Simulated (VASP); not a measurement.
Given:

```xyz
3
Lattice="0.0000 2.5171 2.5171 2.5171 0.0000 2.5171 2.5171 2.5171 0.0000" Properties=species:S:1:pos:R:3 pbc="T T T"
Hf     0.0000     0.0000     0.0000
O      1.2586     1.2586     1.2586
O      3.7757     3.7757     3.7757
```

These are r2SCAN meta-GGA, VASP's PBE PAW potentials (set 64) (plane waves; VASP) values and carry that method's errors. Settings: 600 eV cut-off, 10×10×10 Γ-centred mesh, Gaussian smearing of 0.050 eV, potentials Hf_pv O.

Unless said otherwise, spin-orbit coupling is left out, though it shifts the bands of the heavy elements here.

Each row applies one change to this cell, which was relaxed at other settings and keeps the small stress of the first row; at a fixed cut-off the stress holds a Pulay part, so it need not integrate to ΔE exactly. Stress is in GPa, positive when the cell is compressed; gaps are those on the k-mesh, and 0.00 means metallic.

| change | ΔE (meV/atom) | σxx | σyy | σzz | largest shear component, with its sign (GPa) | largest force (eV/Å) | gap (eV) |
|---|---|---|---|---|---|---|---|
| none | 0.0 | -0.40 | -0.40 | -0.40 | 0.00 | 0.000 | 4.36 |
| isotropic strain of +0.5 % | 1.9 | -4.42 | -4.42 | -4.42 | 0.00 | 0.000 | 4.31 |
| isotropic strain of -0.5 % | (withheld) | (withheld) | (withheld) | (withheld) | (withheld) | (withheld) | (withheld) |
| isotropic strain of +1.0 % | 7.7 | -8.15 | -8.15 | -8.15 | 0.00 | 0.000 | 4.27 |
| isotropic strain of -1.0 % | 8.9 | 8.50 | 8.50 | 8.50 | 0.00 | 0.000 | 4.45 |
| isotropic strain of +1.5 % | 17.3 | -11.65 | -11.65 | -11.65 | 0.00 | 0.000 | 4.23 |
| isotropic strain of -1.5 % | 20.0 | 13.44 | 13.44 | 13.44 | 0.00 | 0.000 | 4.49 |
| isotropic strain of +2.0 % | 30.4 | -14.88 | -14.88 | -14.88 | 0.00 | 0.000 | 4.18 |
| isotropic strain of -2.0 % | (withheld) | (withheld) | (withheld) | (withheld) | (withheld) | (withheld) | (withheld) |
| isotropic strain of +2.5 % | 47.0 | -17.88 | -17.88 | -17.88 | 0.00 | 0.000 | 4.14 |
| isotropic strain of -2.5 % | 56.9 | 24.35 | 24.35 | 24.35 | 0.00 | 0.000 | 4.58 |
| isotropic strain of +3.0 % | 66.8 | -20.73 | -20.73 | -20.73 | 0.00 | 0.000 | 4.09 |
| isotropic strain of -3.0 % | 83.1 | 30.36 | 30.36 | 30.36 | 0.00 | 0.000 | 4.63 |

### Question
Complete the blanks.

### Answer

- isotropic strain of -0.5 %, ΔE (meV/atom): 2.3
- isotropic strain of -0.5 %, σxx: 3.90
- isotropic strain of -0.5 %, σyy: 3.90
- isotropic strain of -0.5 %, σzz: 3.90
- isotropic strain of -0.5 %, largest shear component, with its sign (GPa): 0.00
- isotropic strain of -0.5 %, largest force (eV/Å): 0.000
- isotropic strain of -0.5 %, gap (eV): 4.40
- isotropic strain of -2.0 %, ΔE (meV/atom): 36.0
- isotropic strain of -2.0 %, σxx: 18.71
- isotropic strain of -2.0 %, σyy: 18.71
- isotropic strain of -2.0 %, σzz: 18.71
- isotropic strain of -2.0 %, largest shear component, with its sign (GPa): 0.00
- isotropic strain of -2.0 %, largest force (eV/Å): 0.000
- isotropic strain of -2.0 %, gap (eV): 4.54

Failed runs are left out, and for metals the shear rows, which the mesh's noise covers.

The compound is HfO2 in the fluorite structure, the high-temperature cubic form, which is unstable at 0 K; the monoclinic form is the stable one.
